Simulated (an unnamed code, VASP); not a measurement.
# GaP2N (blue phosphorene under honeycomb GaN, AB): VASP beside the unnamed code, part 2 of 2

One calculation is typed for both programs; each brings its own data sets. How far apart do they land? Of the first pair: The structure shown is the start of the unnamed-code relaxation below; VASP solves that cell, so the two are compared at the walk's first step.

VASP 6.6.1 and the unnamed code.

So far: The starting structure; the unnamed code: relaxation, RPBE with D3(BJ); VASP: single point, RPBE with D3(BJ), start cell, pair 1.

## Step 3: VASP: single point, RPBE with D3(BJ), start cell, pair 1 (continued)

Level of this step: RPBE with D3(BJ); plane waves and PAW (P, N, Ga_d) (VASP).

Numbers of over 12 decimals in the logs are rounded to 6 here.

From OUTCAR (step 3):

```text
ion  position               nearest neighbor table
   1  0.667  0.333  0.275-   2 2.25   2 2.25   2 2.25
   2  0.333  0.667  0.313-   1 2.25   1 2.25   1 2.25
   3  0.000  0.000  0.411-   4 1.87   4 1.87   4 1.87
   4  0.667  0.333  0.411-   3 1.87   3 1.87   3 1.87

  LATTYP: Found a hexagonal cell.
 ALAT       =     3.2450000000
 C/A-ratio  =    10.0708782743

 Subroutine GETGRP returns: Found  6 space group operations
 (whereof  6 operations were pure point group operations)

The static configuration has the point symmetry C_3v.

 Found     19 irreducible k-points:

   k-points           NKPTS =     19   k-points in BZ     NKDIM =     19   number of bands    NBANDS=     20

   dimension x,y,z NGX =    24 NGY =   24 NGZ =  250
   dimension x,y,z NGXF=    48 NGYF=   48 NGZF=  500

   ENCUT  =  520.0 eV  38.22 Ry    6.18 a.u.   6.03  6.03 60.76*2*pi/ulx,y,z

   NELECT =      28.0000    total number of electrons

 k-points in reciprocal lattice and weights: Automatic mesh
   0.00000000  0.00000000  0.00000000       0.007
   0.08333333  0.00000000  0.00000000       0.042
   0.16666667  0.00000000  0.00000000       0.042
   0.25000000  0.00000000  0.00000000       0.042
   0.33333333  0.00000000  0.00000000       0.042
   0.41666667 -0.00000000  0.00000000       0.042
   0.50000000  0.00000000  0.00000000       0.021
   0.08333333  0.08333333  0.00000000       0.042
   0.16666667  0.08333333  0.00000000       0.083
[...]
0.33333333  0.25000000  0.00000000       0.083
   0.33333333  0.33333333  0.00000000       0.014

 dipolmoment           0.000000      0.000000     -0.020360 electrons x Angstroem

 average (electrostatic) potential at core
       1 -91.8168       2 -91.8254       3 -70.4003       4 -72.1795

 E-fermi :  -2.4325

 k-point     1 :       0.0000    0.0000    0.0000
  band No.  band energies     occupation
    ...
     10      -3.8122      2.00000
     11      -3.6681      2.00000
     12      -3.6681      2.00000
     13      -3.5361      2.00000
     14      -3.5361      2.00000
     15      -0.7543      0.00000
     16       0.3833      0.00000
     17       0.3833      0.00000
     18       0.5589      0.00000
     19       1.6113      0.00000
    ...

 k-point     2 :       0.0833    0.0000    0.0000
  band No.  band energies     occupation
    ...
     10      -4.5624      2.00000
     11      -4.2296      2.00000
     12      -3.9299      2.00000
     13      -3.6692      2.00000
     14      -3.6382      2.00000
     15      -0.3230      0.00000
     16       0.1136      0.00000
     17       0.7152      0.00000
     18       1.3805      0.00000
     19       1.7569      0.00000
    ...

 k-point     3 :       0.1667    0.0000    0.0000
  band No.  band energies     occupation
    ...
     10      -5.4534      2.00000
     11      -5.3345      2.00000
     12      -4.4885      2.00000
     13      -4.0159      2.00000
     14      -3.5209      2.00000
     15      -0.5925      0.00000
     16       0.4770      0.00000
     17       1.3736      0.00000
     18       2.0650      0.00000
     19       2.1915      0.00000
    ...

 Edisp (eV)   -3.60441

  Total      -4.25255    -4.25255    -1.36807     0.00000     0.00000     0.00000
  in kB     -22.86219   -22.86219    -7.35492     0.00000     0.00000     0.00000
  external pressure =      -17.69 kB  Pullay stress =        0.00 kB

  energy-cutoff  :      520.00
  volume of cell :      298.02
      direct lattice vectors                 reciprocal lattice vectors
     3.245000000  0.000000000  0.000000000     0.308166410  0.177919987  0.000000000
    -1.622500000  2.810252000  0.000000000     0.000000000  0.355839974  0.000000000
     0.000000000  0.000000000 32.680000000     0.000000000  0.000000000  0.030599755

 POSITION                                       TOTAL-FORCE (eV/Angst)
 -----------------------------------------------------------------------------------
      1.62250      0.93675      9.00000         0.000000      0.000000      0.322083
     -0.00000      1.87350     10.24000        -0.000000      0.000000     -0.027030
      0.00000      0.00000     13.44000        -0.000000     -0.000000      0.053100
      1.62250      0.93675     13.44000         0.000000     -0.000000     -0.348152
 -----------------------------------------------------------------------------------
    total drift:                                0.000005     -0.000001     -0.000946

  FREE ENERGIE OF THE ION-ELECTRON SYSTEM (eV)
  ---------------------------------------------------
  free  energy   TOTEN  =       -24.4510256455 eV

  energy  without entropy=      -24.4510256360  energy(sigma->0) =      -24.45102564

 vacuum level on the upper side and lower side of the slab         2.034         2.438

 total charge
# of ion       s       p       d       tot
------------------------------------------
    1        1.096   1.371   0.000   2.467
    2        1.098   1.371   0.000   2.469
    3        1.229   2.489   0.000   3.718
    4        0.826   0.865  10.142  11.833
--------------------------------------------------
tot          4.249   6.097  10.142  20.488

[... 3 further parts left out ...]
```

## Step 4: Differences

Known differences besides the potentials themselves: the unnamed code cuts the interaction across the vacuum, VASP repeats the sheet with a dipole correction (LDIPOL); the cutoff is 420 eV in the unnamed code and 520 eV in VASP; the unnamed code makes its cores anew for this functional, VASP keeps those of its PBE data sets. Total energies have different zeros and are not compared.

Forces (eV/Å; atoms numbered as in POSCAR):

```csv
atom,"unnamed code x, y, z","VASP x, y, z"
P1,"0.000, 0.000, 0.202","0.000, 0.000, 0.322"
P2,"0.000, 0.000, 0.094","0.000, 0.000, -0.027"
N3,"0.000, 0.000, 0.053","0.000, 0.000, 0.053"
Ga4,"0.000, 0.000, -0.349","0.000, 0.000, -0.348"
```

The forces differ by 49 meV/Å r.m.s., which is 35.6 % of the r.m.s. force of 0.138 eV/Å (both taken over all components). Where the cell holds vacuum, a pressure given here is an average over it and none of the material.

## Step 5: unnamed code: relaxation, RPBE with D3(BJ)

This run makes the geometry at which the two programs are then compared.

The structure compared here is the end of the unnamed-code relaxation.

This is the run of step 2 again, met here at its other cell.

## Step 6: VASP: single point, RPBE with D3(BJ), relaxed cell, pair 2

The same cell, functional, mesh and smearing now go to VASP, with its own data sets.

The input, INCAR:

```
SYSTEM = GaP2N
PREC = Accurate
ENCUT = 520
EDIFF = 1E-06
NELM = 120
ISMEAR = -1
SIGMA = 0.05
LREAL = .FALSE.
ALGO = Normal
GGA = RP
IVDW = 12
NBANDS = 20
LORBIT = 11
LWAVE = .FALSE.
LCHARG = .FALSE.
ISIF = 2
LDIPOL = .TRUE.
IDIPOL = 3
DIPOL = 0.5 0.5 0.353
LVHAR = .TRUE.
LASPH = .TRUE.
GGA_COMPAT = .FALSE.
EFERMI = MIDGAP
NELMDL = -8
```

The input, POSCAR:

```
GaP2N
1.0
    3.1704940505      0.0000000000      0.0000000000
   -1.5852470252      2.7457283903      0.0000000000
    0.0000000000      0.0000000000     32.6800000015
P N Ga
2 1 1
Direct
    0.6666666667      0.3333333333      0.2867000109
    0.3333333333      0.6666666667      0.3248878770
    0.0000000000      0.0000000000      0.4023207462
    0.6666666667      0.3333333333      0.3973520756
```

The input, KPOINTS:

```
Automatic mesh
0
Gamma
12 12 1
0 0 0
```

PAW data sets: P, N and Ga_d (PBE family, release 64).

Run with:

```sh
> mpirun -np 1 vasp_std
```

The program printed:

```text
[banner, memory and clock lines left out]
running    1 mpi-ranks, on    1 nodes
[...]
[... a notice as in an earlier step ...]

 LDA part: xc-table for (Slater+PW92), standard interpolation
 POSCAR, INCAR and KPOINTS ok, starting setup
[...]
entering main loop
       N       E                     dE             d eps       ncg     rms          rms(c)
DAV:   1     0.214220734113E+03    0.21422E+03   -0.11387E+04   816   0.114E+03
DAV:   2     0.625347965559E+01   -0.20797E+03   -0.19911E+03  1088   0.248E+02
DAV:   3    -0.222636991714E+02   -0.28517E+02   -0.28321E+02  1000   0.100E+02
DAV:   4    -0.234342815673E+02   -0.11706E+01   -0.11662E+01  1028   0.251E+01
[...]
DAV:  25    -0.202696455383E+02   -0.47686E-05   -0.17267E-07   728   0.159E-03    0.278E-04
DAV:  26    -0.202696485763E+02   -0.30380E-05   -0.14203E-07   708   0.137E-03    0.186E-04
DAV:  27    -0.202696493309E+02   -0.75464E-06   -0.16608E-08   712   0.614E-04
   1 F= -.24783049E+02 E0= -.24783049E+02  d E =-.112530E-06
```

Parts of OUTCAR (step 6):

```text
 Edisp (eV)   -4.51340

  Total      -0.34286    -0.34286    -0.18104    -0.00000     0.00000    -0.00000
  in kB      -1.93091    -1.93091    -1.01958    -0.00000     0.00000    -0.00000
  external pressure =       -1.63 kB  Pullay stress =        0.00 kB

 POSITION                                       TOTAL-FORCE (eV/Angst)
 -----------------------------------------------------------------------------------
      1.58525      0.91524      9.36936         0.000000      0.000000      0.130464
     -0.00000      1.83049     10.61734         0.000000      0.000000     -0.133284
      0.00000      0.00000     13.14784        -0.000000      0.000000     -0.022580
      1.58525      0.91524     12.98547        -0.000000     -0.000000      0.025401
 -----------------------------------------------------------------------------------
    total drift:                                0.000002      0.000001     -0.001110

  FREE ENERGIE OF THE ION-ELECTRON SYSTEM (eV)
  ---------------------------------------------------
  free  energy   TOTEN  =       -24.7830487830 eV

  energy  without entropy=      -24.7830486705  energy(sigma->0) =      -24.78304873

[... 1 part as in an earlier step ...]

[... 2 further parts left out ...]
[key lines of the parts left out:]
E-fermi :  -2.2483
```

## Step 7: Differences

The two programs side by side:

```csv
quantity,unnamed code,VASP,difference
gap on the k mesh (eV),1.404,1.441,-0.037
```

Forces (eV/Å; atoms numbered as in POSCAR):

```csv
atom,"unnamed code x, y, z","VASP x, y, z"
P1,"0.000, 0.000, 0.000","0.000, 0.000, 0.130"
P2,"0.000, 0.000, 0.000","0.000, 0.000, -0.133"
N3,"0.000, 0.000, 0.000","0.000, 0.000, -0.023"
Ga4,"0.000, 0.000, 0.000","0.000, 0.000, 0.025"
```

The forces differ by 55 meV/Å r.m.s., where the r.m.s. force is 0.000 eV/Å in the unnamed code and 0.055 eV/Å in VASP: the atoms lie near their places of rest in the unnamed code, so a percentage would say little (all taken over all components). A gap on the mesh is an upper bound, since the band edges may lie between its points. Where the cell holds vacuum, a pressure given here is an average over it and none of the material.

## Step 8: Summary of results

* r.m.s. force difference (single point, RPBE with D3(BJ), start cell, pair 1): 49 meV/Å
* r.m.s. force difference (single point, RPBE with D3(BJ), relaxed cell, pair 2): 55 meV/Å

What this shows: The r.m.s. force difference is 55 meV/Å (single point, RPBE with D3(BJ), relaxed cell, pair 2), beyond the 12 meV/Å picked in this series as the mark of a large difference. What causes the difference of the single point, RPBE with D3(BJ), start cell, pair 1 pair stays open here. What causes the difference of the single point, RPBE with D3(BJ), relaxed cell, pair 2 pair stays open here. How closely two codes agree says nothing of how well the functional describes the real material.

[Lines on the potential files, build, host, timing and source positions are cut from VASP's logs without a mark.]

[Logs are printed without paths, hosts, clocks, repeated set-up lines and the standing remarks that a program may print on its own settings, such as how far it seeks lower states.]

[Hosts, paths, dates, database ids (printed as entryN), source tags and the programs' standing remarks are cut or masked in the printed files.]

[VASP runs that did not converge can be left out without a line of their own.]
